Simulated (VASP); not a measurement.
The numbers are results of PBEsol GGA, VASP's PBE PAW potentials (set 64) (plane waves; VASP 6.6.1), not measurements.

Gaps are without spin-orbit coupling.

Task: Order these relaxed crystals by band gap, smallest first: MgCdTe2, P-4m2 (115); CdCl2, R-3m (166); HgTe, P3_121 (152); Cs2O, R-3m (166).

Result: HgTe, P3_121 (152) (0.38 eV), Cs2O, R-3m (166) (1.02 eV), MgCdTe2, P-4m2 (115) (1.44 eV), CdCl2, R-3m (166) (3.54 eV)
